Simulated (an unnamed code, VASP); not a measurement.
# SiTe2 in two plane-wave programs

Aim: how closely do two programs agree when they are given the same cell, functional and k mesh? The cell is taken from a series of runs on this material, whose earlier steps may have relaxed, scaled, displaced or heated it; both programs get it as it stands.

Method: plane waves, with VASP 6.6.1 beside it; PBEsol, in the unnamed code.

### 1. Starting point

The cell holds 3 atoms: 1 Si and 2 Te. Its edges and angles: a = 3.510 Å, b = 3.510 Å, c = 31.000 Å, α = 90.0°, β = 90.0°, γ = 120.0°. Vacuum lies along c.

### 2. The unnamed code: zone-centre phonons, PBEsol

The unnamed code runs on its default PAW (the set named soft_2) files.

Second derivatives magnify differences that forces hide, and they need a tight electronic threshold.

input.yaml reads:

```yaml
crystal:
  lattice:
    - [3.5095094193, 0.0, 0.0]
    - [-1.7547547097, 3.0393243119, 0.0]
    - [0.0, 0.0, 31.0]
  atoms:
    - { symbol: Si, position: [0.3333333333, 0.6666666667, 0.3225806452] }
    - { symbol: Te, position: [0.6666666667, 0.3333333333, 0.3837362974] }
    - { symbol: Te, position: [0.6666666667, 0.3333333333, 0.261424993] }
  periodic: [true, true, false]
kpoints:
  mp_grid: { grid: [18, 18, 1] }
hamiltonian:
  xc: pbesol
scf:
  occupations: { method: methfessel_paxton, width: 0.2 }
output:
  eigenvalues: true
phonons:
  method: dfpt
```

The run is started by

```sh
$ dft run input.yaml --threads 4 --pin off --max-ram 14336MiB --backend cpu --events-out ev --progress --plain --runs-dir out
```

Numbers of over 12 decimals in the logs are rounded to 6 here.

Log:

```text
Warning: crystal.symmetry: narrowed to the stabiliser of the run's FFT grids — unitary ops 12 → 6. A phonons.method: dfpt run fills in the rows of the dynamical matrix that it does not solve by its symmetry operations, which is exact only for operations that map its FFT grids onto themselves: filled in by any other, the frequencies could depend on the order in which like atoms are typed, or, by more than the grids' own error, on where the crystal sits among the grids' points. Excluded: 6 operations. The run can therefore solve more perturbations, solve them on more k-points, or both, and cost more. [rest of the remark cut]
Engine: dft, x86_64-unknown-linux-gnu
Pseudopotentials: kind: paw
Pseudopotential: Si, paw, valence charge 4, recommended cutoff 420 eV (normal), Si.paw
Pseudopotential: Te, paw, valence charge 16, recommended cutoff 420 eV (normal), Te.paw
Functional definition: PBEsol
  exchange = pbesol_x
  correlation = pbesol_c
Crystal: 3 atoms, lattice volume = 330.663 Å³
Basis set: ecut = 420 eV, 6421 PW (Γ), exchange–correlation on 48×48×432 points (8 copies of the dense FFT grid, shifted against one another)
Bands: 22, of which v1, the nominal top of the filled ones, is band 18 counted from 1 (17 counted from 0)
Symmetry: 12 space group operations
k-points: 91 of 324 (irreducible under 2 space group operations, time reversal used)
Non-local potential: Si, projectors of the file, l = 0: 2, l = 1: 2, l = 2: 2
Non-local potential: Te, projectors of the file, l = 0: 2, l = 1: 2, l = 2: 2, l = 3: 2
PAW form: soft (Blöchl's): semilocal exchange-correlation on the pseudo side does not see the compensation charge
PAW frozen core: Si, regenerated for the run's functional, and the local potential with it (the file was generated under x = pbe(κ = 0.804, μ = 0.219515), c = pbe(β = 0.066725))
PAW frozen core: Te, regenerated for the run's functional, and the local potential with it (the file was generated under x = pbe(κ = 0.804, μ = 0.219515), c = pbe(β = 0.066725))
PAW one-centre angular grid: Si, 110 points (default); XC on 64 Gauss nodes
PAW one-centre angular grid: Te, 590 points (default); XC on 64 Gauss nodes
Initial density: superposition of atomic densities (neutral atoms: chi_scale 0, normalization atom), corrected by the library's trained network
Initial wavefunctions: pseudopotential atomic-orbital guess
Functional: x = pbesol(κ = 0.804, μ = 0.123457), c = pbesol(β = 0.046)
SCF iter   1: F=—  HF=-14423.717312 eV  |F-HF|=—  |Δ(HF+E_count)|=         —  Δρ=1.36e-3  dr2=5.02e-3  ethr=1.77e-3  ⟨swp⟩=13.1  Hψ=14926  notcnv=0
preconditioner: auto → LDOS  [metal: Δε(μ)=0.110 eV  Ē_g=8.147 eV  σ=0.200 eV  W_gap=0.44  n_scr=18 (ndim 8)  ℏωp=8.2 eV  f_vac=0.736  D(μ)=1.39/eV (n_scr^D=8)  β→1.0]
SCF iter   2: F=—  HF=-14423.718191 eV  |F-HF|=—  |Δ(HF+E_count)|=   8.80e-4  S|Δr|=    0.00e0  Δρ=4.00e-4  dr2=5.74e-4  ethr=1.39e-5  ⟨swp⟩=3.4  Hψ=5400  notcnv=0  defer=12
SCF iter   3: F=—  HF=-14423.718109 eV  |F-HF|=—  |Δ(HF+E_count)|=   8.19e-5  S|Δr|=    0.00e0  Δρ=2.14e-4  dr2=2.55e-4  ethr=1.59e-6  ⟨swp⟩=3.0  Hψ=4405  notcnv=0  defer=12
SCF iter   4: F=—  HF=-14423.718041 eV  |F-HF|=—  |Δ(HF+E_count)|=   6.79e-5  S|Δr|=    0.00e0  Δρ=5.79e-5  dr2=1.75e-5  ethr=7.08e-7  ⟨swp⟩=3.9  Hψ=5128  notcnv=0  defer=12
SCF iter   5: F=—  HF=-14423.718035 eV  |F-HF|=—  |Δ(HF+E_count)|=   6.45e-6  S|Δr|=    0.00e0  Δρ=1.24e-5  dr2=6.36e-7  ethr=4.87e-8  ⟨swp⟩=2.3  Hψ=3755  notcnv=0  defer=12
SCF iter   6: F=—  HF=-14423.718071 eV  |F-HF|=—  |Δ(HF+E_count)|=   3.60e-5  S|Δr|=    0.00e0  Δρ=3.63e-6  dr2=6.70e-8  ethr=1.77e-9  ⟨swp⟩=4.0  Hψ=4834  notcnv=0  defer=12
SCF iter   7: F=—  HF=-14423.718071 eV  |F-HF|=—  |Δ(HF+E_count)|=   2.06e-8  S|Δr|=    0.00e0  Δρ=4.84e-7  dr2=8.79e-10  ethr=1.86e-10  ⟨swp⟩=3.8  Hψ=4499  notcnv=0  defer=12
SCF iter   8: F=—  HF=-14423.718071 eV  |F-HF|=—  |Δ(HF+E_count)|=   5.83e-9  S|Δr|=    0.00e0  Δρ=7.68e-8  dr2=1.71e-11  ethr=2.44e-12  ⟨swp⟩=3.3  Hψ=4540  notcnv=0  defer=12
SCF iter   9: F=-14423.718071 eV  HF=-14423.718071 eV  |F-HF|=4.55e-11  |Δ(HF+E_count)|=   1.25e-9  S|Δr|=    0.00e0  Δρ=1.39e-8  dr2=7.60e-13  ethr=1.00e-12  ⟨swp⟩=15.7  Hψ=16234  notcnv=0
SCF 1 converged in 9 iterations: F = -14423.718071 eV  dr2 = 7.60e-13
  greatest PAW one-centre occupation: 0.998 electrons in one spin orbital (limit 2), on the Te atom at site 2 (counted from 0), in its partial waves of l = 2
DFPT response loops at Γ: preconditioner auto → none (partly filled bands, converged f_vac=0.736); β = 0.50; Broyden in place of MSR1
SCF converged after 9 iterations
Stability not checked: this state was not tested for a lower state beside it, because cold or Methfessel-Paxton smearing, or corrected tetrahedra, fill the levels in a way that the test cannot read (fill_not_monotonic; see scf.lower_state_search)
Free energy (F): -14423.718071 eV
Harris-Foulkes:  -14423.718071 eV  (|F-HF|=4.55e-11)
Internal energy: -14423.721075 eV  (E = F + TS)
E sigma→0 (E₀):  -14423.718822 eV
Entropy (-TS):   0.003004 eV (1.001 meV/atom)
Fermi energy:    -4.780324 eV
--- Per-component energies (eV) ---
  E_band       = -991.857134
  E_kinetic    = 402.011414
  E_local      = -64177.574085  (includes V_loc(G=0)·N_el)
  E_nonlocal   = -590.154143
  E_hartree    = 32195.866199
  E_xc         = -301.894485
  E_vxc        = -255.662030  (∫ρ·V_xc dr)
  E_paw        = -9667.580643  (= ΣΔE_a)
  E_vpaw       = -762.210354  (= ΣTr[D̂ρ^β])
  E_aug_tail   = -0.000362  (compensation charges beyond the density's cutoff)
  E_ewald      = 27714.823839
  E_core_change = 0.781191  (= ΣΔE_core)
  E_smearing   = 0.003004  (= −TS)
  E_closure    = -0.000000  (closes the sum)
  Σ components = -14423.718071   (vs F -14423.718071, Δ=0.00e0)
--- Band table (eV; the first three rows and the last of 91) ---
  k-point 0: bands = [... 14 lower, -4.0920, -4.0920, -3.5165, -2.8954, -2.8954, -1.0657, -1.0657, -0.7239]
  k-point 1: bands = [... 14 lower, -4.6978, -4.2238, -3.3043, -3.2639, -2.9844, -1.2319 (-1.2319°), -0.9443, -0.6322]
  k-point 2: bands = [... 14 lower, -5.7313, -4.5479, -4.2252, -3.2221, -3.0869, -1.6343 (-1.6343°), -0.6763, -0.4516]
  k-point 90: bands = [... 14 lower, -8.9719, -8.6435, -7.1125, -5.7308, -4.9712, -2.9788, -0.8826, -0.2237]
  ° read free of the cell's end (the report's vacuum.weakly_bound_levels)
--- Phonons (Γ-DFPT): 6 representative perturbations + reference, on 91 of 324 k-points (Σ response iterations 22) ---
  ASR residual: 2.831e-5 → 0.000e0 eV/Å²; symmetrization residual: 5.540e-6 eV/Å²
  The last average, over the group as it would stand without the narrowing to the FFT grids, took up to 5.486e-7 eV/Å² of the zone centre's force constants
  ASR residual per site (eV/Å²): 1.30e-5 2.70e-5 2.83e-5
  Γ frequencies (cm⁻¹): 0.00 0.00 0.00 61.97 61.97 131.87 174.39 174.39 193.59
  non-analytic LO–TO correction: not included (Born effective charges unavailable; polar crystals: no LO–TO splitting at Γ)
```

The job ended after 64 s (4 threads of Intel Xeon 6975P-C (Granite Rapids), shared host; peak memory 2.4 GiB).

(Continued in part 2 of 2.)

[Lines on the potential files, build, host, timing and source positions are cut from VASP's logs without a mark.]

[Logs are printed without paths, hosts, clocks, repeated set-up lines and the standing remarks that a program may print on its own settings, such as how far it seeks lower states.]

[Hosts, paths, dates, database ids (printed as entryN), source tags and the programs' standing remarks are cut or masked in the printed files.]

[VASP runs that did not converge can be left out without a line of their own.]
